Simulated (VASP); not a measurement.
Level of theory: PBE GGA, VASP's PBE PAW potentials (set 64) (plane waves; VASP 6.6.1).

VASP ran on this input.

KPOINTS:
```
Automatic
0
Gamma
 4 4 3
```

### INCAR
```
# general
SYSTEM  =  Te
PREC    =  Normal
ENCUT   =  350   # plane-wave cut-off (eV)
LREAL   =  .FALSE.
LASPH   =  .TRUE.   # aspherical one-centre terms

# electronic loop
EDIFF   =  1E-8
NELM    =  100   # most electronic steps
ALGO    =  Normal

# smearing
ISMEAR  =  0   # Gaussian
SIGMA   =  0.01

# functional
GGA     =  PE   # PBE

# output
LWAVE   =  .TRUE.
LCHARG  =  .FALSE.
```

**POSCAR**
```
Te
1.0
  4.6182100000   0.0000000000   0.0000000000
 -2.3091050000   3.9994870000   0.0000000000
  0.0000000000   0.0000000000   5.8851100000
Te
3
Cart
 -0.5905074217   1.0227888105   1.9617013716
  1.7185975784   2.9766981895   0.0000000000
  1.1810148433   0.0000000000   3.9234086284
```

POTCAR, in this order: Te_GW (PBE.64 set). Program: vasp_std.

Output

### OUTCAR
```
 ion  position               nearest neighbor table
   1  0.000  0.256  0.333-   2 2.83   3 2.83   2 3.61   2 3.61   3 3.61   3 3.61
   2  0.744  0.744  0.000-   1 2.83   3 2.83   3 3.61   1 3.61   1 3.61   3 3.61
   3  0.256  0.000  0.667-   2 2.83   1 2.83   2 3.61   2 3.61   1 3.61   1 3.61
  LATTYP: Found a hexagonal cell.
 ALAT       =     4.6182100000
 C/A-ratio  =     1.2743270661
 Subroutine PRICEL returns:
 Original cell was already a primitive cell.
 Subroutine GETGRP returns: Found  6 space group operations
The static configuration has the point symmetry C_2 .
 The point group associated with its full space group is D_3 .
The dynamic configuration has the point symmetry C_2 .
 Subroutine INISYM returns: Found  6 space group operations
 Subroutine IBZKPT returns following result:
 Found      9 irreducible k-points:

 Following reciprocal coordinates:
            Coordinates               Weight
  0.000000  0.000000  0.000000      1.000000
  0.250000 -0.000000  0.000000      6.000000
  0.500000 -0.000000  0.000000      3.000000
  0.250000  0.250000  0.000000      6.000000
  0.000000  0.000000  0.333333      2.000000
  0.250000 -0.000000  0.333333      6.000000
  0.000000  0.250000  0.333333      6.000000
  0.500000 -0.000000  0.333333      6.000000
  0.250000  0.250000  0.333333     12.000000
   k-points           NKPTS =      9   k-points in BZ     NKDIM =      9   number of bands    NBANDS=     13
   number of dos      NEDOS =    301   number of ions     NIONS =      3
   total plane-waves  NPLWV =  16128
   dimension x,y,z NGX =    24 NGY =   24 NGZ =   28
   dimension x,y,z NGXF=    48 NGYF=   48 NGZF=   56
   ions per type =               3
   PREC   = normal    normal or accurate (medium, high low for compatibility)
   ISTART =      0    job   : 0-new  1-cont  2-samecut
   ICHARG =      2    charge: 1-file 2-atom 10-const
   ISPIN  =      1    spin polarized calculation?
   LNONCOLLINEAR =      F non collinear calculations
   LSORBIT =      F    spin-orbit coupling
...
```

File OSZICAR:
```
       N       E                     dE             d eps       ncg     rms          rms(c)
DAV:   1     0.741883576712E+02    0.74188E+02   -0.53631E+03   234   0.824E+02
DAV:   2    -0.482775676742E+01   -0.79016E+02   -0.74985E+02   375   0.159E+02
DAV:   3    -0.923964702908E+01   -0.44119E+01   -0.43744E+01   274   0.399E+01
DAV:   4    -0.944524120073E+01   -0.20559E+00   -0.20546E+00   366   0.122E+01
DAV:   5    -0.944735621160E+01   -0.21150E-02   -0.21150E-02   304   0.124E+00    0.178E+00
DAV:   6    -0.942300140892E+01    0.24355E-01   -0.22421E-02   279   0.101E+00    0.107E+00
DAV:   7    -0.941628499487E+01    0.67164E-02   -0.40486E-02   296   0.138E+00    0.122E-01
DAV:   8    -0.941647990307E+01   -0.19491E-03   -0.66355E-03   269   0.532E-01    0.344E-02
DAV:   9    -0.941655863798E+01   -0.78735E-04   -0.42053E-04   313   0.177E-01    0.188E-02
DAV:  10    -0.941657129718E+01   -0.12659E-04   -0.66527E-05   312   0.564E-02    0.449E-03
DAV:  11    -0.941657099226E+01    0.30492E-06   -0.64884E-06   280   0.176E-02    0.310E-03
DAV:  12    -0.941657112555E+01   -0.13329E-06   -0.78170E-07   289   0.603E-03    0.761E-04
DAV:  13    -0.941657100047E+01    0.12507E-06   -0.21029E-07   269   0.301E-03    0.300E-04
DAV:  14    -0.941657101354E+01   -0.13067E-07   -0.14061E-08   226   0.923E-04    0.122E-04
DAV:  15    -0.941657101880E+01   -0.52560E-08   -0.21521E-09   147   0.479E-04
   1 F= -.94165710E+01 E0= -.94165710E+01  d E =-.166153E-26
```

OUTCAR:
```
------------------------ aborting loop because EDIFF is reached ----------------------------------------
  FORCE on cell =-STRESS in cart. coord.  units (eV):
  Direction    XX          YY          ZZ          XY          YZ          ZX
  --------------------------------------------------------------------------------------
  Total        0.3139238      0.3139238      0.4381152     -0.0000000     -0.0000000      0.0000000
  in kB        4.6270293      4.6270289      6.4575285     -0.0000000     -0.0000000      0.0000000
  external PRESSURE =       5.2371956 kB  Pullay stress =       0.0000000 kB
  volume of cell :      108.70
      direct lattice vectors                 reciprocal lattice vectors
     4.618210000  0.000000000  0.000000000     0.216534112  0.125016033  0.000000000
    -2.309105000  3.999487000  0.000000000     0.000000000  0.250032067  0.000000000
     0.000000000  0.000000000  5.885110000     0.000000000  0.000000000  0.169920358
 POSITION                                       TOTAL-FORCE (eV/Angst)
 -----------------------------------------------------------------------------------
     -0.59051      1.02279      1.96170        -0.099385      0.172140      0.000000
      1.71860      2.97670      0.00000        -0.099385     -0.172140      0.000000
      1.18101      0.00000      3.92341         0.198771      0.000000     -0.000000
 -----------------------------------------------------------------------------------
    total drift:                                0.000091     -0.000353     -0.000016
  FREE ENERGIE OF THE ION-ELECTRON SYSTEM (eV)
  ---------------------------------------------------
  free  energy   TOTEN  =        -9.4165710188 eV

  energy  without entropy=       -9.4165710188  energy(sigma->0) =       -9.41657102
```
(Selected blocks of OUTCAR.)

The structure comes from a computed database's Te entry (P3_221); how it stands against other phases isn't given here. The cell was not relaxed at this level.
